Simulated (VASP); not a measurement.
Method: PBE GGA, VASP's PBE PAW potentials (set 64) (plane waves; VASP).

A VASP calculation is set up with these files.

### POSCAR
```
Rh(211) slab
1
    6.6333449824     0.0000000000     0.0000000000
    0.0000000000     2.7080520107     0.0000000000
   -0.0000000000    -0.0000000000    30.7524318909
Rh
20
Direct
  0.3362872772   0.7500000000   0.2611058677
  0.6640332741   0.2500000000   0.2849360356
  0.9973683983   0.7500000000   0.3083553489
  0.3327615614   0.2500000000   0.3336462710
  0.6699328694   0.7500000000   0.3599437604
  0.0013082437   0.2500000000   0.3851983178
  0.3319845602   0.7500000000   0.4104393801
  0.6663436421   0.2500000000   0.4358688478
  0.9995685359   0.7500000000   0.4616133431
  0.3325734358   0.2500000000   0.4875083271
  0.6674265642   0.7500000000   0.5124916729
  0.0004314641   0.2500000000   0.5383866569
  0.3336563579   0.7500000000   0.5641311522
  0.6680154398   0.2500000000   0.5895606199
  0.9986917563   0.7500000000   0.6148016822
  0.3300671306   0.2500000000   0.6400562396
  0.6672384386   0.7500000000   0.6663537290
  0.0026316017   0.2500000000   0.6916446511
  0.3359667259   0.7500000000   0.7150639644
  0.6637127228   0.2500000000   0.7388941323
```

### INCAR
```
! general
SYSTEM  = Rh(211) slab
PREC    = Normal
ENCUT   = 400
LREAL   = Auto   ! projection in real space or not
LASPH   = T

! electronic loop
EDIFF   = 1E-5   ! SCF stop (eV)
NELM    = 100
NELMIN  = 4
ALGO    = Normal
LMAXMIX = 4   ! l cut-off of mixed one-centre charges

! smearing
ISMEAR  = 1   ! Methfessel-Paxton
SIGMA   = 0.1   ! width (eV)

! functional
GGA     = PE

! ions
IBRION  = 2
NSW     = 120   ! most ionic steps
ISIF    = 2   ! forces and stress, cell fixed
EDIFFG  = -0.03

! output
LWAVE   = T
LCHARG  = F

! other
LDIPOL  = T
IDIPOL  = 3
DIPOL   = 0.5 0.5 0.5
```

KPOINTS:
```
K-points
0
G
4 10 1
```

POTCAR, in this order: Rh_pv (PBE.64 set). Program: vasp_std.

What VASP printed:

File OUTCAR:
```
 ion  position               nearest neighbor table
   1  0.336  0.750  0.261-   4 2.61   4 2.61   2 2.66   2 2.66   3 2.68
   2  0.664  0.250  0.285-   4 2.66   1 2.66   1 2.66   5 2.68   5 2.68   3 2.69   3 2.69
   3  0.997  0.750  0.308-   1 2.68   5 2.69   2 2.69   2 2.69   4 2.72   4 2.72   6 2.72   6 2.72
  LATTYP: Found a simple orthorhombic cell.
 ALAT       =     2.7080520107
 B/A-ratio  =     2.4494895062
 C/A-ratio  =    11.3559236563
 Subroutine PRICEL returns:
 Original cell was already a primitive cell.
 Subroutine GETGRP returns: Found  4 space group operations
The static configuration has the point symmetry S_2 .
 The point group associated with its full space group is C_2h.
The dynamic configuration has the point symmetry S_2 .
 Subroutine INISYM returns: Found  4 space group operations
 Subroutine IBZKPT returns following result:
 Found     18 irreducible k-points:

 Following reciprocal coordinates:
            Coordinates               Weight
  0.000000  0.000000  0.000000      1.000000
  0.250000  0.000000  0.000000      2.000000
  0.500000  0.000000  0.000000      1.000000
  0.000000  0.100000  0.000000      2.000000
  0.250000  0.100000  0.000000      4.000000
  0.500000  0.100000  0.000000      2.000000
  0.000000  0.200000  0.000000      2.000000
  0.250000  0.200000  0.000000      4.000000
  0.500000  0.200000  0.000000      2.000000
  0.000000  0.300000  0.000000      2.000000
  0.250000  0.300000  0.000000      4.000000
  0.500000  0.300000  0.000000      2.000000
  0.000000  0.400000  0.000000      2.000000
  0.250000  0.400000  0.000000      4.000000
  0.500000  0.400000  0.000000      2.000000
  0.000000  0.500000  0.000000      1.000000
  0.250000  0.500000  0.000000      2.000000
  0.500000  0.500000  0.000000      1.000000
   k-points           NKPTS =     18   k-points in BZ     NKDIM =     18   number of bands    NBANDS=    180
   number of dos      NEDOS =    301   number of ions     NIONS =     20
   total plane-waves  NPLWV =  67200
   dimension x,y,z NGX =    32 NGY =   14 NGZ =  150
   dimension x,y,z NGXF=    64 NGYF=   28 NGZF=  300
   ions per type =              20
   PREC   = normal    normal or accurate (medium, high low for compatibility)
   ISTART =      0    job   : 0-new  1-cont  2-samecut
   ICHARG =      2    charge: 1-file 2-atom 10-const
   ISPIN  =      1    spin polarized calculation?
   LNONCOLLINEAR =      F non collinear calculations
   LSORBIT =      F    spin-orbit coupling
   INIWAV =      1    electr: 0-lowe 1-rand  2-diag
   ENCUT  =  400.0 eV  29.40 Ry    5.42 a.u.  10.82  4.42 50.15*2*pi/ulx,y,z
   NELM   =    100;   NELMIN=  4; NELMDL= -5     # of ELM steps
   EDIFF  = 0.1E-04   stopping-criterion for ELM
   LREAL  =      T    real-space projection
   NLSPLINE    = F    spline interpolate recip. space projectors
   LMAXMIX     =    4 max onsite mixed and CHGCAR
   VOSKOWN=      0    Vosko Wilk Nusair interpolation
   EDIFFG = -.3E-01   stopping-criterion for IOM
   NSW    =    120    number of steps for IOM
   NBLOCK =      1;   KBLOCK =    120    inner block; outer block
   IBRION =      2    ionic relax: 0-MD 1-quasi-New 2-CG
   NFREE  =      1    steps in history (QN), initial steepest desc. (CG)
   ISIF   =      2    stress and relaxation
   ISYM   =      2    0-nonsym 1-usesym 2-fastsym
   TEIN   =    0.0    initial temperature
   TEBEG  =    0.0;   TEEND  =   0.0 temperature during run
   SMASS  =  -3.00    Nose mass-parameter (am)
   PSTRESS=    0.0 pullay stress
   NELECT =     300.0000    total number of electrons
   EFERMI =   0.00;   METHOD = LEGACY
   ISMEAR =     1;   SIGMA  =   0.10  broadening in eV -4-tet -1-fermi 0-gaus
   IALGO  =     38    algorithm
   LDIAG  =      T    sub-space diagonalisation (order eigenvalues)
   IMIX   =      4    mixing-type and parameters
...
```

### OSZICAR
```
...
DAV:   6    -0.139953140532E+03    0.25891E-03   -0.11904E-03  6972   0.272E-01    0.253E-01
DAV:   7    -0.139952852477E+03    0.28805E-03   -0.11898E-03  7008   0.244E-01    0.149E-01
DAV:   8    -0.139952848547E+03    0.39295E-05   -0.62076E-04  6812   0.172E-01    0.136E-01
DAV:   9    -0.139952698611E+03    0.14994E-03   -0.30856E-04  6932   0.104E-01    0.400E-02
DAV:  10    -0.139952698190E+03    0.42173E-06   -0.47723E-05  5188   0.483E-02
   4 F= -.13995270E+03 E0= -.13995403E+03  d E =-.779279E-02
       N       E                     dE             d eps       ncg     rms          rms(c)
DAV:   1    -0.139453145342E+03    0.49955E+00   -0.47613E+01  7688   0.420E+01    0.166E+00
DAV:   2    -0.140381327187E+03   -0.92818E+00   -0.58202E+00  6776   0.922E+00    0.688E+00
DAV:   3    -0.140081738444E+03    0.29959E+00   -0.10252E+00  7072   0.732E+00    0.387E+00
DAV:   4    -0.139987280035E+03    0.94458E-01   -0.35370E-01  7080   0.365E+00    0.189E+00
DAV:   5    -0.139965310790E+03    0.21969E-01   -0.54594E-02  7048   0.163E+00    0.111E+00
DAV:   6    -0.139961640497E+03    0.36703E-02   -0.13908E-02  6996   0.930E-01    0.839E-01
DAV:   7    -0.139956914007E+03    0.47265E-02   -0.10816E-02  6984   0.771E-01    0.374E-01
DAV:   8    -0.139957573406E+03   -0.65940E-03   -0.53746E-03  6840   0.509E-01    0.424E-01
DAV:   9    -0.139956014713E+03    0.15587E-02   -0.23857E-03  6880   0.327E-01    0.989E-02
DAV:  10    -0.139956102930E+03   -0.88216E-04   -0.55909E-04  6880   0.173E-01    0.126E-01
DAV:  11    -0.139956000811E+03    0.10212E-03   -0.34445E-04  6824   0.130E-01    0.651E-02
DAV:  12    -0.139955988809E+03    0.12002E-04   -0.11190E-04  5884   0.695E-02    0.463E-02
DAV:  13    -0.139955981044E+03    0.77655E-05   -0.31152E-05  4496   0.405E-02
   5 F= -.13995598E+03 E0= -.13995810E+03  d E =-.110756E-01
       N       E                     dE             d eps       ncg     rms          rms(c)
DAV:   1    -0.139888975302E+03    0.67014E-01   -0.68120E+00  7680   0.159E+01    0.586E-01
DAV:   2    -0.139982317828E+03   -0.93343E-01   -0.76628E-01  6628   0.321E+00    0.175E+00
DAV:   3    -0.139983497605E+03   -0.11798E-02   -0.10673E-01  7024   0.184E+00    0.161E+00
DAV:   4    -0.139964263591E+03    0.19234E-01   -0.52798E-02  7056   0.154E+00    0.829E-01
DAV:   5    -0.139958794801E+03    0.54688E-02   -0.79892E-03  7032   0.643E-01    0.309E-01
DAV:   6    -0.139958641243E+03    0.15356E-03   -0.13082E-03  7036   0.276E-01    0.259E-01
DAV:   7    -0.139958353226E+03    0.28802E-03   -0.11350E-03  6936   0.250E-01    0.153E-01
DAV:   8    -0.139958310458E+03    0.42768E-04   -0.81113E-04  6800   0.200E-01    0.126E-01
DAV:   9    -0.139958202313E+03    0.10814E-03   -0.30911E-04  6880   0.110E-01    0.499E-02
DAV:  10    -0.139958192418E+03    0.98945E-05   -0.52494E-05  5192   0.544E-02
   6 F= -.13995819E+03 E0= -.13996001E+03  d E =-.132870E-01
       N       E                     dE             d eps       ncg     rms          rms(c)
DAV:   1    -0.139949154158E+03    0.90482E-02   -0.10089E+00  7968   0.657E+00    0.227E-01
DAV:   2    -0.139961506761E+03   -0.12353E-01   -0.10882E-01  6624   0.128E+00    0.514E-01
DAV:   3    -0.139964784805E+03   -0.32780E-02   -0.16266E-02  7440   0.785E-01    0.765E-01
DAV:   4    -0.139959641277E+03    0.51435E-02   -0.61891E-03  7392   0.498E-01    0.165E-01
DAV:   5    -0.139959466527E+03    0.17475E-03   -0.56522E-04  7196   0.192E-01    0.957E-02
DAV:   6    -0.139959535428E+03   -0.68901E-04   -0.28916E-04  6948   0.115E-01    0.119E-01
DAV:   7    -0.139959482739E+03    0.52689E-04   -0.21588E-04  6880   0.104E-01    0.911E-02
DAV:   8    -0.139959455857E+03    0.26882E-04   -0.80647E-05  5780   0.634E-02    0.676E-02
DAV:   9    -0.139959417837E+03    0.38021E-04   -0.51003E-05  4324   0.500E-02    0.148E-02
DAV:  10    -0.139959417274E+03    0.56247E-06   -0.10042E-05  3460   0.204E-02
   7 F= -.13995942E+03 E0= -.13996133E+03  d E =-.122486E-02
       N       E                     dE             d eps       ncg     rms          rms(c)
DAV:   1    -0.139950849197E+03    0.85686E-02   -0.87550E-01  7968   0.613E+00    0.208E-01
DAV:   2    -0.139960690208E+03   -0.98410E-02   -0.93784E-02  6568   0.117E+00    0.355E-01
DAV:   3    -0.139965461707E+03   -0.47715E-02   -0.12616E-02  7424   0.682E-01    0.789E-01
DAV:   4    -0.139960021445E+03    0.54403E-02   -0.68758E-03  7356   0.514E-01    0.173E-01
DAV:   5    -0.139959796711E+03    0.22473E-03   -0.58721E-04  7176   0.197E-01    0.847E-02
DAV:   6    -0.139959873877E+03   -0.77166E-04   -0.26413E-04  6984   0.103E-01    0.115E-01
DAV:   7    -0.139959814754E+03    0.59124E-04   -0.19852E-04  6900   0.966E-02    0.805E-02
DAV:   8    -0.139959795549E+03    0.19205E-04   -0.65701E-05  5712   0.606E-02    0.599E-02
DAV:   9    -0.139959765144E+03    0.30405E-04   -0.39440E-05  4244   0.455E-02    0.119E-02
DAV:  10    -0.139959765275E+03   -0.13052E-06   -0.71288E-06  3440   0.174E-02
   8 F= -.13995977E+03 E0= -.13996176E+03  d E =-.157286E-02
       N       E                     dE             d eps       ncg     rms          rms(c)
DAV:   1    -0.139948730020E+03    0.11035E-01   -0.11521E+00  8000   0.704E+00    0.240E-01
DAV:   2    -0.139961029006E+03   -0.12299E-01   -0.12306E-01  6552   0.133E+00    0.305E-01
DAV:   3    -0.139968580641E+03   -0.75516E-02   -0.15922E-02  7420   0.757E-01    0.946E-01
DAV:   4    -0.139960698245E+03    0.78824E-02   -0.92528E-03  7412   0.585E-01    0.184E-01
DAV:   5    -0.139960485999E+03    0.21225E-03   -0.85987E-04  7060   0.191E-01    0.959E-02
DAV:   6    -0.139960571900E+03   -0.85901E-04   -0.32344E-04  6916   0.121E-01    0.123E-01
DAV:   7    -0.139960535441E+03    0.36459E-04   -0.21759E-04  6900   0.110E-01    0.104E-01
DAV:   8    -0.139960497210E+03    0.38231E-04   -0.69856E-05  5880   0.638E-02    0.769E-02
DAV:   9    -0.139960456017E+03    0.41194E-04   -0.58006E-05  4552   0.577E-02    0.275E-02
DAV:  10    -0.139960450290E+03    0.57268E-05   -0.13672E-05  3696   0.257E-02
   9 F= -.13996045E+03 E0= -.13996238E+03  d E =-.685015E-03
       N       E                     dE             d eps       ncg     rms          rms(c)
DAV:   1    -0.139958330468E+03    0.21255E-02   -0.21426E-01  8008   0.304E+00    0.105E-01
DAV:   2    -0.139960693841E+03   -0.23634E-02   -0.22939E-02  6544   0.578E-01    0.165E-01
DAV:   3    -0.139962046785E+03   -0.13529E-02   -0.33815E-03  7516   0.351E-01    0.409E-01
DAV:   4    -0.139960560558E+03    0.14862E-02   -0.16663E-03  7464   0.256E-01    0.857E-02
DAV:   5    -0.139960512464E+03    0.48094E-04   -0.16601E-04  6944   0.859E-02    0.402E-02
DAV:   6    -0.139960532931E+03   -0.20467E-04   -0.62444E-05  5448   0.538E-02    0.556E-02
DAV:   7    -0.139960525793E+03    0.71377E-05   -0.41335E-05  4576   0.482E-02
  10 F= -.13996053E+03 E0= -.13996243E+03  d E =-.760519E-03
       N       E                     dE             d eps       ncg     rms          rms(c)
DAV:   1    -0.139948596074E+03    0.11937E-01   -0.12302E+00  7708   0.681E+00    0.261E-01
DAV:   2    -0.139976961280E+03   -0.28365E-01   -0.14695E-01  6760   0.157E+00    0.137E+00
DAV:   3    -0.139962869931E+03    0.14091E-01   -0.35180E-02  7104   0.117E+00    0.440E-01
DAV:   4    -0.139961542319E+03    0.13276E-02   -0.40279E-03  6960   0.430E-01    0.253E-01
DAV:   5    -0.139961085517E+03    0.45680E-03   -0.94667E-04  6996   0.219E-01    0.129E-01
DAV:   6    -0.139961107168E+03   -0.21651E-04   -0.41448E-04  6952   0.148E-01    0.119E-01
DAV:   7    -0.139961042335E+03    0.64833E-04   -0.30559E-04  6968   0.128E-01    0.790E-02
DAV:   8    -0.139961036137E+03    0.61978E-05   -0.13662E-04  6060   0.758E-02    0.670E-02
DAV:   9    -0.139960997034E+03    0.39103E-04   -0.65854E-05  5220   0.587E-02    0.126E-02
DAV:  10    -0.139960998787E+03   -0.17533E-05   -0.10211E-05  3556   0.207E-02
  11 F= -.13996100E+03 E0= -.13996289E+03  d E =-.472994E-03
```

File OUTCAR:
```
------------------------ aborting loop because EDIFF is reached ----------------------------------------
  FORCE on cell =-STRESS in cart. coord.  units (eV):
  Direction    XX          YY          ZZ          XY          YZ          ZX
  --------------------------------------------------------------------------------------
  Total       -7.1760290     -8.8205662     -2.9177163      0.0000000      0.0000000     -0.1136069
  in kB      -20.8125701    -25.5822062     -8.4622256      0.0000000      0.0000000     -0.3294931
  external PRESSURE =     -18.2856673 kB  Pullay stress =       0.0000000 kB
  volume of cell :      552.42
      direct lattice vectors                 reciprocal lattice vectors
     6.633344982  0.000000000  0.000000000     0.150753504  0.000000000  0.000000000
     0.000000000  2.708052011  0.000000000     0.000000000  0.369269126  0.000000000
     0.000000000  0.000000000 30.752431891     0.000000000  0.000000000  0.032517754
 POSITION                                       TOTAL-FORCE (eV/Angst)
 -----------------------------------------------------------------------------------
      2.24755      2.03104      8.07553         0.003590     -0.000000      0.009464
      4.41595      0.67701      8.79631        -0.006487      0.000000      0.006809
      6.61121      2.03104      9.45789        -0.006172     -0.000000      0.008206
      2.19798      0.67701     10.31585        -0.007615      0.000000     -0.003245
      4.43399      2.03104     11.09990         0.013899     -0.000000     -0.006424
      0.00066      0.67701     11.83413         0.001944     -0.000000      0.008891
      2.19333      2.03104     12.63138         0.000028     -0.000000     -0.001674
      4.41099      0.67701     13.40977         0.016960     -0.000000      0.002850
      6.62796      2.03104     14.19310        -0.002561     -0.000000     -0.005732
      2.20505      0.67701     14.99392        -0.002518      0.000000      0.002637
      4.42830      2.03104     15.75851         0.002518     -0.000000     -0.002637
      0.00538      0.67701     16.55933         0.002561     -0.000000      0.005732
      2.22236      2.03104     17.34267        -0.016960     -0.000000     -0.002850
      4.44001      0.67701     18.12105        -0.000028     -0.000000      0.001674
      6.63269      2.03104     18.91830        -0.001944     -0.000000     -0.008891
      2.19935      0.67701     19.65253        -0.013899     -0.000000      0.006424
      4.43536      2.03104     20.43658         0.007615     -0.000000      0.003245
      0.02214      0.67701     21.29454         0.006172     -0.000000     -0.008206
      2.21740      2.03104     21.95612         0.006487     -0.000000     -0.006809
      4.38579      0.67701     22.67691        -0.003590     -0.000000     -0.009464
 -----------------------------------------------------------------------------------
    total drift:                                0.000000      0.000000     -0.000000
  FREE ENERGIE OF THE ION-ELECTRON SYSTEM (eV)
  ---------------------------------------------------
  free  energy   TOTEN  =      -139.9609987874 eV

  energy  without entropy=     -139.9666792797  energy(sigma->0) =     -139.96289228

 reached required accuracy - stopping structural energy minimisation
```
(Selected blocks of OUTCAR.)

**CONTCAR**
```
Rh(211) slab
   1.00000000000000
     6.6333449823999997    0.0000000000000000    0.0000000000000000
     0.0000000000000000    2.7080520106999999    0.0000000000000000
     0.0000000000000000    0.0000000000000000   30.7524318908999987
  Rh
    20
Direct
     0.3388264423491670    0.7500000000000000    0.2625979493875524
     0.6657196611183275    0.2500000000000000    0.2860363151896920
     0.9966627519967285    0.7500000000000000    0.3075494035603588
     0.3313538974175778    0.2500000000000000    0.3354483759542521
     0.6684401777687609    0.7500000000000000    0.3609438452497352
     0.0000989856600320    0.2500000000000000    0.3848194104585603
     0.3306523166814566    0.7500000000000000    0.4107442148154877
     0.6649718768555444    0.2500000000000000    0.4360554875641771
     0.9991889209633165    0.7500000000000000    0.4615276408672567
     0.3324187053604019    0.2500000000000000    0.4875687002362584
     0.6675812946395984    0.7500000000000000    0.5124312997637415
     0.0008110790366836    0.2500000000000000    0.5384723591327435
     0.3350281231444554    0.7500000000000000    0.5639445124358230
     0.6693476833185433    0.2500000000000000    0.5892557851845123
     0.9999010143399679    0.7500000000000000    0.6151805895414399
     0.3315598222312391    0.2500000000000000    0.6390561547502648
     0.6686461025824221    0.7500000000000000    0.6645516240457479
     0.0033372480032714    0.2500000000000000    0.6924505964396411
     0.3342803388816724    0.7500000000000000    0.7139636848103078
     0.6611735576508330    0.2500000000000000    0.7374020506124476
```

The cell is a thin slab with vacuum, built from Rh (fcc): (211) face.
